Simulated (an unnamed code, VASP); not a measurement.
# Cross-check of Al29W (S5(310) boundary in fcc Al with W (substitutional)) between VASP and the unnamed code, part 2 of 3

Aim: how closely do two programs agree when they are given the same cell, functional and k mesh? Of the first pair: The structure shown is the start of the unnamed-code relaxation below; VASP solves that cell, so the two are compared at the walk's first step.

VASP 6.6.1 and the unnamed code.

So far: Starting point; the unnamed code: relaxation, PBE.

**3. VASP: single point, PBE, start cell, pair 1**

Level of this step: PBE; plane waves and PAW (Al, W) (VASP).

The same cell, functional, mesh and smearing now go to VASP, with its own data sets.

Lines of VASP's logs that name or quote its potential files are left out.

Input file INCAR:

```
SYSTEM = Al29W
PREC = Accurate
ENCUT = 520
EDIFF = 1E-06
NELM = 120
ISMEAR = -1
SIGMA = 0.1
LREAL = .FALSE.
ALGO = Normal
GGA = PE
NBANDS = 68
LASPH = .TRUE.
LORBIT = 11
LWAVE = .FALSE.
LCHARG = .FALSE.
ISIF = 2
GGA_COMPAT = .FALSE.
KPAR = 4
```

Input file POSCAR:

```
Al29W
1.0
    6.4004025500      0.0000000000      0.0000000000
    0.0000000000      4.0479700000      0.0000000000
    0.0000000000      0.0000000000     30.2012076500
Al W
29 1
Direct
    0.8999999539      0.5000000000      0.1655562936
    0.6000000734      0.0000000000      0.1867488236
    0.3000000367      0.5000000000      0.2079413867
    0.0000000000      0.0000000000      0.2291339168
    0.7000000336      0.5000000000      0.2503264468
    0.3999999969      0.0000000000      0.2715189768
    0.0999999602      0.5000000000      0.2927115400
    0.7999999938      0.0000000000      0.3139040700
    0.4999999570      0.5000000000      0.3350966000
    0.2000000766      0.0000000000      0.3562891300
    0.8999999539      0.5000000000      0.3774816932
    0.6000000734      0.0000000000      0.3986742232
    0.3000000367      0.5000000000      0.4198667532
    0.6000000734      0.0000000000      0.4834443764
    0.8999999539      0.5000000000      0.5046369065
    0.2000000766      0.0000000000      0.5258294365
    0.4999999570      0.5000000000      0.5470219996
    0.7999999938      0.0000000000      0.5682145297
    0.0999999602      0.5000000000      0.5894070597
    0.3999999969      0.0000000000      0.6105995897
    0.7000000336      0.5000000000      0.6317921529
    0.0000000000      0.0000000000      0.6529846829
    0.3000000367      0.5000000000      0.6741772129
    0.6000000734      0.0000000000      0.6953697429
    0.8999999539      0.5000000000      0.7165623061
    0.2000000766      0.0000000000      0.7377548361
    0.4999999570      0.5000000000      0.7589473661
    0.7999999938      0.0000000000      0.7801398962
    0.0999999602      0.5000000000      0.8013324593
    0.0000000000      0.0000000000      0.4410592833
```

Input file KPOINTS:

```
Automatic mesh
0
Gamma
4 6 1
0 0 0
```

The projector-augmented-wave data sets are Al and W (PBE family, release 64).

On the command line:

```
> mpirun -np 4 vasp_std
```

Numbers of over 12 decimals in the logs are rounded to 6 here.

Log:

```text
[banner, memory and clock lines left out]
running    4 mpi-ranks, on    1 nodes
 distrk:  each k-point on    1 cores,    4 groups
 distr:  one band on    1 cores,    1 groups

 POSCAR found type information on POSCAR AlW
 POSCAR found :  2 types and      30 ions
|                                                                             |
|               ----> ADVICE to this user running VASP <----                  |
|                                                                             |
|     You have a (more or less) 'large supercell' and for larger cells it     |
|     might be more efficient to use real-space projection operators.         |
|     Therefore, try LREAL= Auto in the INCAR file.                           |
|     Mind: For very accurate calculation, you might also keep the            |
|     reciprocal projection scheme (i.e. LREAL=.FALSE.).                      |
|                                                                             |

 LDA part: xc-table for (Slater+PW92), standard interpolation
 POSCAR, INCAR and KPOINTS ok, starting setup
 FFT: planning ... GRIDC
 FFT: planning ... GRID_SOFT
 FFT: planning ... GRID
 WAVECAR not read
 entering main loop
       N       E                     dE             d eps       ncg     rms          rms(c)
DAV:   1     0.211328256306E+03    0.21133E+03   -0.30839E+04  1632   0.105E+03
DAV:   2    -0.971256467189E+02   -0.30845E+03   -0.28637E+03  2028   0.160E+02
DAV:   3    -0.119954097417E+03   -0.22828E+02   -0.21555E+02  2352   0.378E+01
DAV:   4    -0.121169267328E+03   -0.12152E+01   -0.11989E+01  2624   0.901E+00
DAV:   5    -0.121199058758E+03   -0.29791E-01   -0.29736E-01  2472   0.152E+00    0.155E+01
DAV:   6    -0.121335787689E+03   -0.13673E+00   -0.29236E+01  2036   0.143E+01    0.829E+00
DAV:   7    -0.132067158628E+03   -0.10731E+02   -0.57612E+01  2296   0.257E+01    0.102E+01
DAV:   8    -0.120879267000E+03    0.11188E+02   -0.45654E+01  2268   0.228E+01    0.672E+00
DAV:   9    -0.119863497586E+03    0.10158E+01   -0.19303E+01  2156   0.160E+01    0.749E+00
DAV:  10    -0.117015723565E+03    0.28478E+01   -0.62769E+00  2152   0.872E+00    0.152E+00
DAV:  11    -0.117041018183E+03   -0.25295E-01   -0.17637E+00  1948   0.332E+00    0.937E-01
DAV:  12    -0.117028138960E+03    0.12879E-01   -0.14681E-01  2080   0.123E+00    0.729E-01
DAV:  13    -0.117019006231E+03    0.91327E-02   -0.29442E-02  2184   0.490E-01    0.556E-01
DAV:  14    -0.117009540682E+03    0.94655E-02   -0.87037E-03  2040   0.287E-01    0.211E-01
[...]
DAV:  20    -0.117005677333E+03   -0.35211E-03   -0.44513E-05  1896   0.163E-02    0.203E-02
DAV:  21    -0.117005870946E+03   -0.19361E-03   -0.70020E-06  1920   0.801E-03    0.104E-02
DAV:  22    -0.117006263585E+03   -0.39264E-03   -0.54183E-05  1756   0.135E-02    0.515E-03
DAV:  23    -0.117006285419E+03   -0.21834E-04   -0.25700E-06  1624   0.471E-03    0.246E-03
DAV:  24    -0.117006319001E+03   -0.33583E-04   -0.18616E-06  1336   0.277E-03    0.141E-03
DAV:  25    -0.117006329952E+03   -0.10951E-04   -0.88256E-07  1388   0.175E-03    0.111E-03
DAV:  26    -0.117006332201E+03   -0.22492E-05   -0.30544E-07  1264   0.121E-03    0.733E-04
DAV:  27    -0.117006332404E+03   -0.20257E-06   -0.80752E-08  1096   0.776E-04
   1 F= -.11700633E+03 E0= -.11678664E+03  d E =-.439380E+00
```

From OUTCAR (step 3):

```text
ion  position               nearest neighbor table
   1  0.900  0.500  0.166-   2 2.86   2 2.86   5 2.86   4 2.86   4 2.86   3 2.86
   2  0.600  0.000  0.187-   1 2.86   1 2.86   4 2.86   5 2.86   5 2.86   6 2.86   3 2.86   3 2.86

  LATTYP: Found a simple orthorhombic cell.
 ALAT       =     4.0479700000
 B/A-ratio  =     1.5811388301
 C/A-ratio  =     7.4608279335

 Subroutine GETGRP returns: Found  2 space group operations
 (whereof  2 operations were pure point group operations)

The static configuration has the point symmetry C_1h.

 Found     12 irreducible k-points:

   k-points           NKPTS =     12   k-points in BZ     NKDIM =     12   number of bands    NBANDS=     68

   dimension x,y,z NGX =    48 NGY =   30 NGZ =  240
   dimension x,y,z NGXF=    96 NGYF=   60 NGZF=  480

   ENCUT  =  520.0 eV  38.22 Ry    6.18 a.u.  11.90  7.53 56.15*2*pi/ulx,y,z

   NELECT =      93.0000    total number of electrons

 k-points in reciprocal lattice and weights: Automatic mesh
   0.00000000  0.00000000  0.00000000       0.042
   0.25000000  0.00000000  0.00000000       0.083
   0.50000000  0.00000000  0.00000000       0.042
   0.00000000  0.16666667  0.00000000       0.083
   0.25000000  0.16666667  0.00000000       0.167
   0.50000000  0.16666667  0.00000000       0.083
   0.00000000  0.33333333  0.00000000       0.083
   0.25000000  0.33333333  0.00000000       0.167
   0.50000000  0.33333333  0.00000000       0.083
   0.00000000  0.50000000  0.00000000       0.042
   0.25000000  0.50000000  0.00000000       0.083
   0.50000000  0.50000000  0.00000000       0.042

 average (electrostatic) potential at core
       1 -77.0912       2 -77.1416       3 -77.1390       4 -77.0900       5 -77.0337
       6 -77.1254       7 -77.1129       8 -77.1141       9 -77.0827      10 -77.0743
      11 -76.9545      12 -77.0244      13 -77.0683      14 -77.0785      15 -76.9338
      16 -76.9735      17 -77.0650      18 -77.1162      19 -77.1197      20 -77.1331
      21 -77.1304      22 -77.1282      23 -77.1332      24 -77.1464      25 -77.0569
      26 -77.0891      27 -77.1081      28 -77.1639      29 -77.1211      30 -42.0968

 E-fermi :   3.4945

 k-point     1 :       0.0000    0.0000    0.0000
  band No.  band energies     occupation
    ...
     38       2.8019      1.99804
     39       2.8507      1.99681
     40       3.2880      1.77479
     41       3.3835      1.50425
     42       3.5973      0.52661
     43       3.8145      0.07830
     44       3.8886      0.03809
     45       4.0056      0.01198
     46       4.2122      0.00153
     47       4.2452      0.00110
    ...

 k-point     2 :       0.2500    0.0000    0.0000
  band No.  band energies     occupation
    ...
     40       3.1456      1.94073
     41       3.1742      1.92182
     42       3.3219      1.69763
     43       3.4121      1.39008
     44       3.4752      1.09607
     45       3.6802      0.27001
     46       3.7925      0.09659
     47       3.9669      0.01760
     48       4.0447      0.00812
     49       4.2021      0.00169
    ...

 k-point     3 :       0.5000    0.0000    0.0000
  band No.  band energies     occupation
    ...
     44       3.2383      1.85673
     45       3.2593      1.82609
     46       3.3874      1.48958
     47       3.4445      1.24470
     48       3.4993      0.97578
     49       3.8096      0.08204
     50       4.0291      0.00948
     51       4.1376      0.00322
     52       4.2038      0.00166
     53       4.2282      0.00130
    ...

  Total      -16.0823257    -12.1274133     -4.5180013      0.0000000      0.0000000      0.5491679
  in kB      -32.9299105    -24.8318957     -9.2509865      0.0000000      0.0000000      1.1244673
  external PRESSURE =     -22.3375976 kB  Pullay stress =       0.0000000 kB

  energy-cutoff  :      520.00
  volume of cell :      782.47
      direct lattice vectors                 reciprocal lattice vectors
     6.400402550  0.000000000  0.000000000     0.156240173  0.000000000  0.000000000
     0.000000000  4.047970000  0.000000000     0.000000000  0.247037404  0.000000000
     0.000000000  0.000000000 30.201207650     0.000000000  0.000000000  0.033111259

 POSITION                                       TOTAL-FORCE (eV/Angst)
 -----------------------------------------------------------------------------------
      5.76036      2.02399      5.00000        -0.067748      0.000000      0.210523
      3.84024      0.00000      5.64004         0.148245      0.000000     -0.093845
      1.92012      2.02399      6.28008        -0.151881      0.000000     -0.206850
      0.00000      0.00000      6.92012        -0.058648      0.000000     -0.114610
      4.48028      2.02399      7.56016         0.029069      0.000000     -0.034860
      2.56016      0.00000      8.20020        -0.022609      0.000000     -0.010746
      0.64004      2.02399      8.84024        -0.112350      0.000000      0.079342
      5.12032      0.00000      9.48028         0.001507      0.000000     -0.193421
      3.20020      2.02399     10.12032         0.177864      0.000000      0.183670
      1.28008      0.00000     10.76036        -0.147765      0.000000      0.440064
      5.76036      2.02399     11.40040         0.019593      0.000000      0.711196
      3.84024      0.00000     12.04044         0.585306      0.000000     -0.399060
      1.92012      2.02399     12.68048        -0.417300      0.000000      0.807752
      3.84024      0.00000     14.60060         0.081577      0.000000      0.453121
      5.76036      2.02399     15.24064         0.317037      0.000000     -0.735256
      1.28008      0.00000     15.88068        -0.048848      0.000000     -0.754848
      3.20020      2.02399     16.52072         0.107347      0.000000     -0.304070
      5.12032      0.00000     17.16077         0.010589      0.000000      0.139503
      0.64004      2.02399     17.80081        -0.058996      0.000000     -0.190527
      2.56016      0.00000     18.44084        -0.028309      0.000000     -0.003171
      4.48028      2.02399     19.08089         0.031625      0.000000      0.038406
      0.00000      0.00000     19.72093         0.042014      0.000000      0.023384
      1.92012      2.02399     20.36097        -0.037101      0.000000     -0.030237
      3.84024      0.00000     21.00101        -0.054765      0.000000      0.075456
      5.76036      2.02399     21.64105         0.071062      0.000000      0.015395
      1.28008      0.00000     22.28109         0.028349      0.000000      0.148661
      3.20020      2.02399     22.92113        -0.136813      0.000000      0.283352
      5.12032      0.00000     23.56117         0.145234      0.000000      0.050982
      0.64004      2.02399     24.20121        -0.129235      0.000000     -0.420609
      0.00000      0.00000     13.32052        -0.324050      0.000000     -0.168697
 -----------------------------------------------------------------------------------
    total drift:                                0.000129      0.000000     -0.000086

  FREE ENERGIE OF THE ION-ELECTRON SYSTEM (eV)
  ---------------------------------------------------
  free  energy   TOTEN  =      -117.0063324038 eV

  energy  without entropy=     -116.5669526697  energy(sigma->0) =     -116.78664254

 total charge
# of ion       s       p       d       tot
------------------------------------------
    1        0.498   0.262   0.000   0.760
    2        0.465   0.293   0.000   0.758
    3        0.449   0.310   0.000   0.759
    4        0.436   0.330   0.000   0.766
    5        0.430   0.342   0.000   0.772
    6        0.432   0.334   0.000   0.765
    7        0.427   0.337   0.000   0.765
    8        0.438   0.328   0.000   0.766
    9        0.421   0.343   0.000   0.765
   10        0.414   0.350   0.000   0.764
   11        0.416   0.346   0.000   0.762
   12        0.428   0.345   0.000   0.773
   13        0.429   0.318   0.000   0.748
   14        0.434   0.329   0.000   0.762
   15        0.422   0.337   0.000   0.759
   16        0.429   0.333   0.000   0.761
   17        0.427   0.339   0.000   0.766
   18        0.444   0.325   0.000   0.769
   19        0.424   0.340   0.000   0.763
   20        0.433   0.335   0.000   0.768
   21        0.433   0.334   0.000   0.767
   22        0.432   0.335   0.000   0.767
   23        0.432   0.335   0.000   0.766
   24        0.430   0.336   0.000   0.766
   25        0.429   0.343   0.000   0.772
   26        0.437   0.329   0.000   0.766
   27        0.448   0.312   0.000   0.760
   28        0.465   0.292   0.000   0.758
   29        0.503   0.259   0.000   0.762
   30        0.554   0.386   4.014   4.953
--------------------------------------------------
tot         13.259   9.837   4.014  27.110

[... 3 further parts left out ...]
```

The data set W keeps the semicore shell frozen, which is cheaper and a little less accurate.

**4. Comparison**

Known differences besides the potentials themselves: the data sets hold 101 valence electrons in the unnamed code (on its PAW soft_1 files) and 93 in VASP; the cutoff is 420 eV in the unnamed code and 520 eV in VASP. Total energies have different zeros and are not compared.

Forces on 7 of the 30 atoms, those with the largest forces and the largest differences (eV/Å; atoms numbered as in POSCAR):

```csv
atom,"unnamed code x, y, z","VASP x, y, z"
Al10,"-0.143, 0.000, 0.427","-0.148, 0.000, 0.440"
Al11,"0.013, 0.000, 0.692","0.020, 0.000, 0.711"
Al12,"0.576, 0.000, -0.405","0.585, 0.000, -0.399"
Al13,"-0.399, 0.000, 0.800","-0.417, 0.000, 0.808"
Al14,"0.072, 0.000, 0.459","0.082, 0.000, 0.453"
Al15,"0.310, 0.000, -0.715","0.317, 0.000, -0.735"
Al16,"-0.044, 0.000, -0.741","-0.049, 0.000, -0.755"
```

The forces differ by 4.7 meV/Å r.m.s., which is 2.1 % of the r.m.s. force of 0.222 eV/Å (both taken over all components).

**5. The unnamed code: relaxation, PBE**

This run makes the geometry at which the two programs are then compared.

The structure compared here is the end of the unnamed-code relaxation.

This is the run of step 2 again, met here at its other cell.

(Continued in part 3 of 3.)

[Lines on the potential files, build, host, timing and source positions are cut from VASP's logs without a mark.]

[Logs are printed without paths, hosts, clocks, repeated set-up lines and the standing remarks that a program may print on its own settings, such as how far it seeks lower states.]

[Hosts, paths, dates, database ids (printed as entryN), source tags and the programs' standing remarks are cut or masked in the printed files.]

[VASP runs that did not converge can be left out without a line of their own.]
